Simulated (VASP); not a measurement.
These are PBEsol GGA with spin-orbit coupling, VASP's PBE PAW potentials (set 64) (plane waves; VASP) values and carry that method's errors.

Input for VASP

### KPOINTS
```
Automatic mesh
0
gamma
7 7 7
```

File POSCAR:
```
LaPt2
5.5384960
  0.0000000000   0.7071067669   0.7071067669
  0.7071067669   0.0000000000   0.7071067669
  0.7071067669   0.7071067669   0.0000000000
La Pt
2 4
Cart
  0.7071067669   0.7071067669   0.7071067669
  1.0606601503   1.0606601503   1.0606601503
  0.1767766917   0.1767766917   0.1767766917
  0.1767766917   0.5303300752   0.5303300752
  0.5303300752   0.5303300752   0.1767766917
  0.5303300752   0.1767766917   0.5303300752
```

### INCAR
```
SYSTEM = LaPt2
PREC = Accurate; ENCUT = 300; LREAL = .False.
LASPH = .True.
EDIFF = 1E-6; NELM = 100; ALGO = Normal
LMAXMIX = 6
ISMEAR = 0; SIGMA = 0.2
GGA = PS; GGA_COMPAT = .False.
MAGMOM = 0.0 0.0 0.0 0.0 0.0 0.0 0.0 0.0 0.0 0.0 0.0 0.0 0.0 0.0 0.0 0.0 0.0 0.0
LSORBIT = .True.; LNONCOLLINEAR = .True.
ISIF = 2
LWAVE = .False.; LCHARG = .False.; LORBIT = 11
```

POTCAR, in this order: La Pt (PBE.64 set). Program: vasp_ncl.

The run wrote:

OUTCAR:
```
 ion  position               nearest neighbor table
   1  0.500  0.500  0.500-   4 3.25   6 3.25   3 3.25   3 3.25   5 3.25   3 3.25   6 3.25   4 3.25
                             6 3.25   5 3.25   4 3.25   5 3.25   2 3.39   2 3.39   2 3.39   2 3.39
   2  0.750  0.750  0.750-   4 3.25   6 3.25   5 3.25   3 3.25   3 3.25   3 3.25   4 3.25   4 3.25
                             5 3.25   6 3.25   5 3.25   6 3.25   1 3.39   1 3.39   1 3.39   1 3.39
   3  0.125  0.125  0.125-   4 2.77   5 2.77   6 2.77   5 2.77   6 2.77   4 2.77   1 3.25   2 3.25
                             1 3.25   2 3.25   1 3.25   2 3.25
   4  0.625  0.125  0.125-   3 2.77   5 2.77   6 2.77   3 2.77   5 2.77   6 2.77   1 3.25   2 3.25
                             2 3.25   1 3.25   2 3.25   1 3.25
   5  0.125  0.125  0.625-   3 2.77   3 2.77   4 2.77   6 2.77   6 2.77   4 2.77   1 3.25   2 3.25
                             1 3.25   2 3.25   1 3.25   2 3.25
   6  0.125  0.625  0.125-   3 2.77   5 2.77   3 2.77   4 2.77   5 2.77   4 2.77   1 3.25   2 3.25
                             1 3.25   2 3.25   1 3.25   2 3.25
  LATTYP: Found a face centered cubic cell.
 ALAT       =     7.8326160000
 Subroutine PRICEL returns:
 Original cell was already a primitive cell.
 Subroutine GETGRP returns: Found 48 space group operations
The static configuration has the point symmetry T_d .
 The point group associated with its full space group is O_h .
The dynamic configuration has the point symmetry T_d .
The overall configuration has the point symmetry T_d .
 Subroutine INISYM returns: Found 48 space group operations
 Subroutine IBZKPT returns following result:
 Found     20 irreducible k-points:

 Following reciprocal coordinates:
            Coordinates               Weight
  0.000000  0.000000  0.000000      1.000000
  0.142857  0.000000  0.000000      8.000000
  0.285714  0.000000  0.000000      8.000000
  0.428571  0.000000  0.000000      8.000000
  0.142857  0.142857  0.000000      6.000000
  0.285714  0.142857  0.000000     24.000000
  0.428571  0.142857  0.000000     24.000000
 -0.428571  0.142857  0.000000     24.000000
 -0.285714  0.142857  0.000000     24.000000
 -0.142857  0.142857  0.000000     12.000000
  0.285714  0.285714  0.000000      6.000000
  0.428571  0.285714  0.000000     24.000000
...
```

File OSZICAR:
```
       N       E                     dE             d eps       ncg     rms          rms(c)
DAV:   1     0.563800877075E+03    0.56380E+03   -0.16241E+04  2968   0.164E+03
DAV:   2     0.107793896017E+03   -0.45601E+03   -0.42809E+03  3424   0.396E+02
DAV:   3    -0.741984242906E+01   -0.11521E+03   -0.10823E+03  3870   0.195E+02
DAV:   4    -0.410971930775E+02   -0.33677E+02   -0.31683E+02  5480   0.963E+01
DAV:   5    -0.504805432975E+02   -0.93834E+01   -0.88259E+01  5760   0.477E+01    0.255E+01
DAV:   6    -0.528660750210E+02   -0.23855E+01   -0.29346E+02  5264   0.126E+02    0.227E+01
DAV:   7    -0.492226477680E+02    0.36434E+01   -0.43000E+01  4872   0.636E+01    0.975E+00
DAV:   8    -0.472764622352E+02    0.19462E+01   -0.83390E+00  5150   0.166E+01    0.566E+00
DAV:   9    -0.471057187394E+02    0.17074E+00   -0.42708E+00  5360   0.133E+01    0.283E+00
DAV:  10    -0.469913938360E+02    0.11432E+00   -0.96819E-01  5760   0.757E+00    0.821E-01
DAV:  11    -0.469977606807E+02   -0.63668E-02   -0.53941E-02  5560   0.159E+00    0.562E-01
DAV:  12    -0.469953485172E+02    0.24122E-02   -0.10437E-02  5736   0.756E-01    0.375E-01
DAV:  13    -0.469937239734E+02    0.16245E-02   -0.10856E-02  5200   0.839E-01    0.989E-02
DAV:  14    -0.469938394050E+02   -0.11543E-03   -0.15705E-03  5504   0.285E-01    0.332E-02
DAV:  15    -0.469938107368E+02    0.28668E-04   -0.16479E-04  5152   0.120E-01    0.119E-02
DAV:  16    -0.469938098413E+02    0.89544E-06   -0.23051E-05  5576   0.347E-02    0.519E-03
DAV:  17    -0.469938091901E+02    0.65124E-06   -0.18781E-06  2848   0.125E-02
   1 F= -.46993809E+02 E0= -.46970600E+02  d E =-.464193E-01  mag=     0.0000    -0.0000     0.0000
```

File OUTCAR:
```
------------------------ aborting loop because EDIFF is reached ----------------------------------------
  FORCE on cell =-STRESS in cart. coord.  units (eV):
  Direction    XX          YY          ZZ          XY          YZ          ZX
  --------------------------------------------------------------------------------------
  Total       -4.3396341     -4.3396341     -4.3396341     -0.0000000      0.0000000     -0.0000000
  in kB      -57.8766224    -57.8766224    -57.8766224     -0.0000000      0.0000000     -0.0000000
  external PRESSURE =     -57.8766224 kB  Pullay stress =       0.0000000 kB
  volume of cell :      120.13
      direct lattice vectors                 reciprocal lattice vectors
     0.000000000  3.916308000  3.916308000    -0.127671266  0.127671266  0.127671266
     3.916308000  0.000000000  3.916308000     0.127671266 -0.127671266  0.127671266
     3.916308000  3.916308000  0.000000000     0.127671266  0.127671266 -0.127671266
 POSITION                                       TOTAL-FORCE (eV/Angst)
 -----------------------------------------------------------------------------------
      3.91631      3.91631      3.91631        -0.000000     -0.000000      0.000000
      5.87446      5.87446      5.87446         0.000000      0.000000      0.000000
      0.97908      0.97908      0.97908        -0.000000     -0.000000     -0.000000
      0.97908      2.93723      2.93723        -0.000000     -0.000000     -0.000000
      2.93723      2.93723      0.97908        -0.000000     -0.000000      0.000000
      2.93723      0.97908      2.93723        -0.000000     -0.000000      0.000000
 -----------------------------------------------------------------------------------
    total drift:                               -0.000000     -0.000000     -0.000000
  FREE ENERGIE OF THE ION-ELECTRON SYSTEM (eV)
  ---------------------------------------------------
  free  energy   TOTEN  =       -46.9938091901 eV

  energy  without entropy=      -46.9473898508  energy(sigma->0) =      -46.97059952

 total charge

# of ion       s       p       d       f       tot
--------------------------------------------------
    1        2.071   5.597   0.764   0.182   8.614
    2        2.071   5.597   0.764   0.182   8.614
    3        0.709   0.574   7.986   0.000   9.270
    4        0.709   0.574   7.986   0.000   9.270
    5        0.709   0.574   7.986   0.000   9.270
    6        0.709   0.574   7.986   0.000   9.270
--------------------------------------------------
tot          6.980  13.489  33.473   0.365  54.307

 magnetization (x)

# of ion       s       p       d       f       tot
--------------------------------------------------
    1       -0.000   0.000  -0.000  -0.000  -0.000
    2       -0.000  -0.000  -0.000  -0.000  -0.000
    3        0.000  -0.000  -0.000   0.000  -0.000
    4       -0.000  -0.000  -0.000   0.000  -0.000
    5        0.000  -0.000   0.000   0.000  -0.000
    6        0.000   0.000  -0.000   0.000  -0.000
--------------------------------------------------
tot         -0.000   0.000  -0.000  -0.000  -0.000

 magnetization (y)

# of ion       s       p       d       f       tot
--------------------------------------------------
    1        0.000   0.000   0.000  -0.000   0.000
    2       -0.000   0.000   0.000  -0.000   0.000
    3       -0.000   0.000   0.000   0.000  -0.000
    4        0.000  -0.000   0.000   0.000   0.000
    5        0.000  -0.000   0.000   0.000   0.000
    6       -0.000   0.000  -0.000   0.000  -0.000
--------------------------------------------------
tot         -0.000   0.000   0.000  -0.000   0.000

 magnetization (z)

# of ion       s       p       d       f       tot
--------------------------------------------------
    1        0.000  -0.000   0.000   0.000   0.000
    2       -0.000  -0.000   0.000   0.000   0.000
    3        0.000   0.000   0.000   0.000   0.000
    4        0.000  -0.000  -0.000   0.000  -0.000
    5       -0.000   0.000  -0.000   0.000  -0.000
    6        0.000  -0.000   0.000   0.000  -0.000
--------------------------------------------------
tot          0.000  -0.000   0.000   0.000   0.000

 Ion:    1  E_soc:     -0.6072646

 Ion:    2  E_soc:     -0.6072646

 Ion:    3  E_soc:     -0.6988141

 Ion:    4  E_soc:     -0.6988141

 Ion:    5  E_soc:     -0.6988141

 Ion:    6  E_soc:     -0.6988141
```
(Selected blocks of OUTCAR.)

At this cut-off the stress carries a Pulay error, which pulls relaxed volumes low.

The structure comes from a computed database's LaPt2 entry; how it stands against other phases isn't given here. The cell was not relaxed at this level. The run is one of a series of settings (GGA_COMPAT = .FALSE., LNONCOLLINEAR = .TRUE., LSORBIT = .TRUE., MAGMOM = 0.0 0.0 0.0 0.0 0.0 0.0 0.0 0.0 0.0 0.0 0.0 0.0 0.0 0.0 0.0 0.0 0.0 0.0, program vasp_ncl against the base run), some of them coarse on purpose.
